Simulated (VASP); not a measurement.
# Be3Pd (P6/mmm) in VASP: notebook

Be3Pd is run at these levels: PBE; tasks: single point, relaxation of cell and atoms.

All numbers are computed with VASP 6.6.1; they aren't measurements. Logs are shortened: lines on timing, memory, paths and dates and some standing lists are left out, and cuts for length are marked.

### 1 The cell of the first run

Symmetry: P6/mmm, No. 191, hexagonal system. Conventional cell: a = 3.457 Å, b = 3.457 Å, c = 3.648 Å, α = 90.00°, β = 90.00°, γ = 120.00°. Be (site symmetry 6/mmm) has 2 Pd at 1.82 Å within 2.4 Å. Within 2.6 Å of Be (site symmetry -6m2) lie 3 Be at 2.00 Å and 3 Pd at 2.00 Å. Within 2.4 Å of Pd (site symmetry 6/mmm) lie 8 Be at 1.82 to 2.00 Å.

### 2 Single point, PBE

INCAR reads:

```
SYSTEM = Be3Pd
ALGO     = Normal         ! electronic algorithm
EDIFF    = 1E-6           ! SCF threshold, eV
ENCUT    = 600            ! plane-wave cutoff, eV
GGA      = PE             ! functional
GGA_COMPAT= .False.      
ISIF     = 2              ! what is computed and relaxed
ISMEAR   = 0              ! smearing method
LASPH    = .True.         ! aspherical terms in the spheres
LCHARG   = .False.        ! write CHGCAR
LREAL    = .False.        ! projectors in reciprocal space
LWAVE    = .False.        ! write WAVECAR
NBANDS   = 16             ! bands
NELM     = 120            ! most SCF steps
PREC     = Accurate       ! precision mode
SIGMA    = 0.1            ! smearing width, eV
```

KPOINTS reads:

```
k-points
0
Gamma
  6 6 6
  0 0 0
```

POSCAR reads:

```
Be3Pd
1.0
    3.4566039200      0.0000000000      0.0000000000
   -1.7283019600      2.9935068000      0.0000000000
    0.0000000000      0.0000000000      3.6480867100
Be Pd
3 1
Direct
    0.0000000000      0.0000000000      0.5000000000
    0.3333333300      0.6666666700      0.0000000000
    0.6666666700      0.3333333300      0.0000000000
    0.0000000000      0.0000000000      0.0000000000
```

Potentials or basis: VASP PAW PBE potentials, release 64 (Be, Pd).

Launch:

```
cat potpaw_PBE.64/Be/POTCAR potpaw_PBE.64/Pd/POTCAR > POTCAR
mpirun -np 1 vasp_std > vasp.out
```

OUTCAR:

```text
SYSTEM = Be3Pd
   EDIFF = 1E-6
   ENCUT = 600
   GGA = PE
   ISIF = 2
   ISMEAR = 0
   LASPH = .True.
   LREAL = .False.
   NELM = 120
   PREC = Accurate

 ion  position               nearest neighbor table
   1  0.000  0.000  0.500-   4 1.82   4 1.82
   2  0.333  0.667  0.000-   3 2.00   4 2.00   3 2.00   4 2.00   4 2.00   3 2.00
   3  0.667  0.333  0.000-   2 2.00   4 2.00   2 2.00   4 2.00   4 2.00   2 2.00
   4  0.000  0.000  0.000-   1 1.82   1 1.82   3 2.00   2 2.00   2 2.00   3 2.00   3 2.00   2 2.00

  LATTYP: Found a hexagonal cell.
 ALAT       =     3.4566039200
 C/A-ratio  =     1.0553962197

  Lattice vectors:

 A1 = (   3.4566039200,   0.0000000000,   0.0000000000)
 A2 = (  -1.7283019600,   2.9935068000,   0.0000000000)
 A3 = (   0.0000000000,   0.0000000000,   3.6480867100)

Analysis of symmetry for initial positions (statically):
=====================================================================
 Subroutine PRICEL returns:
 Original cell was already a primitive cell.

 Routine SETGRP: Setting up the symmetry group for a
 hexagonal supercell.

 Subroutine GETGRP returns: Found 24 space group operations
 (whereof 24 operations were pure point group operations)
 out of a pool of 24 trial point group operations.

The static configuration has the point symmetry D_6h.

Analysis of symmetry for dynamics (positions and initial velocities):
=====================================================================
 Subroutine PRICEL returns:
 Original cell was already a primitive cell.

 Routine SETGRP: Setting up the symmetry group for a
 hexagonal supercell.

 Subroutine GETGRP returns: Found 24 space group operations
 (whereof 24 operations were pure point group operations)
 out of a pool of 24 trial point group operations.

The dynamic configuration has the point symmetry D_6h.

 Subroutine INISYM returns: Found 24 space group operations
 (whereof 24 operations are pure point group operations),
 and found     1 'primitive' translations

----------------------------------------------------------------------------------------

                                     Primitive cell

  volume of cell :      37.7481

  direct lattice vectors                    reciprocal lattice vectors
     3.456603920  0.000000000  0.000000000     0.289301298  0.167028182  0.000000000
    -1.728301960  2.993506800  0.000000000     0.000000000  0.334056365  0.000000000
     0.000000000  0.000000000  3.648086710     0.000000000  0.000000000  0.274116291
[... 91 lines left out ...]
   NSW    =      0    number of steps for IOM
   IBRION =     -1    ionic relax: 0-MD 1-quasi-New 2-CG
   NFREE  =      0    steps in history (QN), initial steepest desc. (CG)
   ISIF   =      2    stress and relaxation
   ISYM   =      2    0-nonsym 1-usesym 2-fastsym
   POTIM  = 0.5000    time-step for ionic-motion
   TEBEG  =    0.0;   TEEND  =   0.0 temperature during run
   PSTRESS=    0.0 pullay stress
   NELECT =      16.0000    total number of electrons
   NUPDOWN=      -1.0000    fix difference up-down
   EMIN   =  10.00;   EMAX   =-10.00  energy-range for DOS
   EFERMI =   0.00;   METHOD = LEGACY
   ISMEAR =     0;   SIGMA  =   0.10  broadening in eV -4-tet -1-fermi 0-gaus
   EFERMI_NEDOS =   21; number of points for ismear=-14 and -15
   IALGO  =     38    algorithm
   IMIX   =      4    mixing-type and parameters
     AMIX     =   0.40;   BMIX     =  1.00
     AMIX_MAG =   1.60;   BMIX_MAG =  1.00
  volume/ion in A,a.u.               =       9.44        63.68
  Fermi-wavevector in a.u.,A,eV,Ry     =   1.229749  2.323889 20.575855  1.512283
  Thomas-Fermi vector in A             =   2.364624
   LORBIT       =      0    0 simple, 1 ext, 2 COOP (PROOUT), +10 PAW based schemes
   GGA     = PE    functional components
   LHFCALC =     F    Hartree Fock is set to
   AEXX    =    0.0000 exact exchange contribution
   IVDW    =     0    specifies the selected vdW correction
   LEPSILON=     F    determine dielectric tensor
   LRPA    =     F    only Hartree local field effects (RPA)
 non-spin polarized calculation
 Gauss-broadening in eV      SIGMA  =   0.10
  energy-cutoff  :      600.00
  volume of cell :       37.75
 maximum number of plane-waves:      1275
 NGX is ok and might be reduce to    28
   NGX = 13   NGY = 13   NGZ = 15

 number of electron      15.9999999 magnetization

 Free energy of the ion-electron system (eV)
  ---------------------------------------------------
  ext. energy  EPLUGINS =         0.00000000
  ---------------------------------------------------
  free energy    TOTEN  =       -11.30083773 eV

  energy without entropy =      -11.29580542  energy(sigma->0) =      -11.29832157

 E-fermi :   8.4236     XC(G=0): -11.3129

 val. band max:        8.4212421013   @ k =   0.3333  -0.0000   0.1667
 cond. band min:       8.4768807428   @ k =   0.1667   0.1667   0.0000
 fundamental gap:      0.0556386415
 Fermi energy:         8.4235961754

 k-point     1 :       0.0000    0.0000    0.0000
  band No.  band energies     occupation
      1      -1.3913      2.00000
      2       0.8266      2.00000
      3       0.8266      2.00000
      4       1.2304      2.00000
      5       3.3019      2.00000
      6       3.3019      2.00000
[... 433 lines left out ...]
      3       1.5504      2.00000
      4       2.3087      2.00000
      5       2.4529      2.00000
      6       2.4677      2.00000
[... 8 lines left out ...]
     15      21.4459      0.00000
     16      22.6991      0.00000

 [... further k-points ...]

------------------------ aborting loop because EDIFF is reached ----------------------------------------

  FORCE on cell =-STRESS in cart. coord.  units (eV):
  Direction    XX          YY          ZZ          XY          YZ          ZX
  --------------------------------------------------------------------------------------
  -------------------------------------------------------------------------------------
  Total       21.8334765     21.8334764     21.3430397      0.0000000      0.0000000      0.0000000
  in kB      926.6984898    926.6984863    905.8824260      0.0000000      0.0000000      0.0000000
  external PRESSURE =     919.7598007 kB  Pullay stress =       0.0000000 kB

 VOLUME and BASIS-vectors are now :
 -----------------------------------------------------------------------------
  energy-cutoff  :      600.00
  volume of cell :       37.75
      direct lattice vectors                 reciprocal lattice vectors
     3.456603920  0.000000000  0.000000000     0.289301298  0.167028182  0.000000000
    -1.728301960  2.993506800  0.000000000     0.000000000  0.334056365  0.000000000
     0.000000000  0.000000000  3.648086710     0.000000000  0.000000000  0.274116291

 POSITION                                       TOTAL-FORCE (eV/Angst)
 -----------------------------------------------------------------------------------
      0.00000      0.00000      1.82404        -0.000000      0.000000      0.000000
     -0.00000      1.99567      0.00000         0.000000      0.000000      0.000000
      1.72830      0.99784      0.00000        -0.000000     -0.000000     -0.000000
      0.00000      0.00000      0.00000        -0.000000      0.000000      0.000000
 -----------------------------------------------------------------------------------
    total drift:                               -0.000000     -0.000000     -0.000000

  FREE ENERGIE OF THE ION-ELECTRON SYSTEM (eV)
  ---------------------------------------------------
  free  energy   TOTEN  =       -11.3008377270 eV

  energy  without entropy=      -11.2958054168  energy(sigma->0) =      -11.29832157
```

stdout:

```text
POSCAR found type information on POSCAR BePd
 POSCAR found :  2 types and       4 ions
 scaLAPACK will be used
 LDA part: xc-table for (Slater+PW92), standard interpolation
 POSCAR, INCAR and KPOINTS ok, starting setup
 FFT: planning ... GRIDC
 FFT: planning ... GRID_SOFT
 FFT: planning ... GRID
 WAVECAR not read
 entering main loop
```

Wall time 8.1 s (1 thread of Intel Xeon 6975P-C (Granite Rapids), shared host); peak memory 0.17 GiB.

Results:

| Quantity | Value |
| --- | --- |
| Free energy | -11.3008 eV |
| Pressure | 92.0 GPa |
| Band gap on the k mesh | zero (band 8 reaches 15.11 eV, above the bottom of band 9 at 7.68 eV) |

### 3 Single point, PBE

This run uses another cell than the first one, of 14.72 Å³/atom, 1.559 times its volume.

INCAR reads:

```
ALGO = Normal
EDIFF = 1E-6
ENCUT = 600
GGA = PE
GGA_COMPAT = False
ISIF = 2
ISMEAR = 0
LASPH = True
LCHARG = False
LREAL = False
LWAVE = False
NBANDS = 16
NELM = 120
PREC = Accurate
SIGMA = 0.1
```

KPOINTS reads:

```
k-points
0
Gamma
  6 6 6
```

POSCAR reads:

```
Be3Pd
1.0
    3.9650100346      0.0000000000      0.0000000000
   -1.9825050173      3.4337994162      0.0000000000
    0.0000000000      0.0000000000      4.3237482177
Be Pd
3 1
Direct
    0.0000000000      0.0000000000      0.5000000000
    0.3333333333      0.6666666667      0.0000000000
    0.6666666667      0.3333333333      0.0000000000
    0.0000000000      0.0000000000      0.0000000000
```

Potentials or basis: VASP PAW PBE potentials, release 64 (Be, Pd).

Launch:

```
cat potpaw_PBE.64/Be/POTCAR potpaw_PBE.64/Pd/POTCAR > POTCAR
mpirun -np 1 vasp_std > vasp.out
```

It took 10 s on 1 thread of Intel Xeon 6975P-C (Granite Rapids), shared host; peak memory 0.19 GiB.

The run converged. Its results:

```
Free energy            : -15.5479 eV
Pressure               : 0.1 GPa
Band gap on the k mesh : zero (band 8 reaches 8.82 eV, above the bottom of band 9 at 2.93 eV)
```

Levels at points of the mesh, in eV from the Fermi level:
| k point | band 6 | band 7 | band 8 | band 9 | band 10 | band 11 |
| --- | --- | --- | --- | --- | --- | --- |
| (0.00, 0.00, 0.00) | -3.49 | -1.14 | 2.72 | 2.72 | 3.43 | 5.05 |
| (0.50, 0.00, 0.00) | -3.57 | -3.35 | -0.80 | 1.36 | 3.35 | 4.19 |
| (0.00, 0.00, 0.50) | -3.74 | -3.74 | 4.71 | 4.71 | 5.34 | 5.34 |
| (0.50, 0.00, 0.50) | -3.46 | -3.00 | -1.84 | -0.17 | 0.91 | 4.41 |

### 4 Relaxation of cell and atoms, PBE

INCAR reads:

```
PREC = Accurate ; ENCUT = 600
EDIFF = 1E-7 ; ISMEAR = 0
SIGMA = 0.1 ; LREAL = F
LASPH = T ; NELM = 120
ALGO = Normal ; ISIF = 3
LWAVE = F ; LCHARG = F
GGA = PE ; IBRION = 2
NSW = 90 ; EDIFFG = -0.04
GGA_COMPAT = F ; NELMIN = 4
```

KPOINTS reads:

```
Automatic mesh
0
Gamma
  6 6 6
```

POSCAR reads:

```
Be3Pd
1.0
    3.4566039200      0.0000000000      0.0000000000
   -1.7283019600      2.9935068000      0.0000000000
    0.0000000000      0.0000000000      3.6480867100
Be Pd
3 1
Direct
    0.0000000000      0.0000000000      0.5000000000
    0.3333333300      0.6666666700      0.0000000000
    0.6666666700      0.3333333300      0.0000000000
    0.0000000000      0.0000000000      0.0000000000
```

Launch:

```
cat potpaw_PBE.64/Be/POTCAR potpaw_PBE.64/Pd/POTCAR > POTCAR
mpirun -np 1 vasp_std > vasp.out
```

Run time: 31 s. Hardware: 1 thread of Intel Xeon 6975P-C (Granite Rapids), shared host; peak memory 0.16 GiB.

It converged, with:

```yaml
Free_energy: -15.5436 eV
Relaxed_volume: 14.76 Å³/atom
Relaxed_cell: a = 3.968 Å, b = 3.968 Å, c = 4.328 Å, α = 90.00°, β = 90.00°, γ = 120.00°
Space_group_after_relaxing_to_0.05_Å: P6/mmm (No. 191)
Energy_gained_by_relaxing: 1060.7 meV/atom
Ionic_steps: 6
Pressure_after_relaxing: -0.2 GPa
Band_gap_on_the_k_mesh: zero (band 8 reaches 8.79 eV, above the bottom of band 9 at 2.91 eV)
```

The path:
```
step  energy change (eV)  largest force (eV/Å)  pressure (GPa)  volume (Å³)
   1              0.0000                0.0000           91.99        37.75
   2             -3.2858                0.0000          -13.84        75.76
   3             -4.2010                0.0000            0.67        58.25
   4             -4.2017                0.0000           -0.18        58.79
   5             -4.2426                0.0000           -0.15        59.04
   6             -4.2427                0.0000           -0.16        59.02
```

Final structure:
```
CELL_PARAMETERS angstrom
3.96848 0.00000 0.00000
-1.98424 3.43680 0.00000
0.00000 0.00000 4.32753
ATOMIC_POSITIONS crystal
Be 0.00000 0.00000 0.50000
Be 0.33333 0.66667 0.00000
Be 0.66667 0.33333 0.00000
Pd 0.00000 0.00000 0.00000
```

Levels at points of the mesh, in eV from the Fermi level:
```
           k point  band 5  band 6  band 7  band 8  band 9  band 10  band 11  band 12
(0.00, 0.00, 0.00)   -3.48   -3.48   -1.14    2.72    2.72     3.42     5.03     5.03
(0.50, 0.00, 0.00)   -3.73   -3.57   -3.35   -0.80    1.36     3.35     4.18     4.93
(0.00, 0.00, 0.50)   -4.43   -3.73   -3.73    4.70    4.70     5.32     5.32     5.67
(0.50, 0.00, 0.50)   -3.72   -3.45   -3.00   -1.84   -0.17     0.90     4.40     4.71
```

Caveat: the volume moved by over 15 % at a fixed basis, so the end points are rough.

### 5 The runs side by side

```tsv
task	cell	gap on the mesh (eV)	pressure (GPa)
single point	a = 3.457, b = 3.457, c = 3.648 Å, angles 90.0, 90.0, 120.0°, 4 atoms	none	92.0
single point	a = 3.965, b = 3.965, c = 4.324 Å, angles 90.0, 90.0, 120.0°, 4 atoms	none	0.1
relaxation of cell and atoms	relaxed from a = 3.457, b = 3.457, c = 3.648 Å, angles 90.0, 90.0, 120.0°, 4 atoms	none	-0.2
```

Alike in all rows: level PBE; potentials or basis VASP PAW PBE potentials, release 64 (Be, Pd); no spin polarisation; k mesh 6 × 6 × 6; cutoff (eV) 600; smearing gaussian 0.1 eV.

Caveats: the volume moved by over 15 % at a fixed basis, so the end points are rough (some runs).

Total energies depend on the potentials used, so only differences within one code and one set of settings carry meaning.
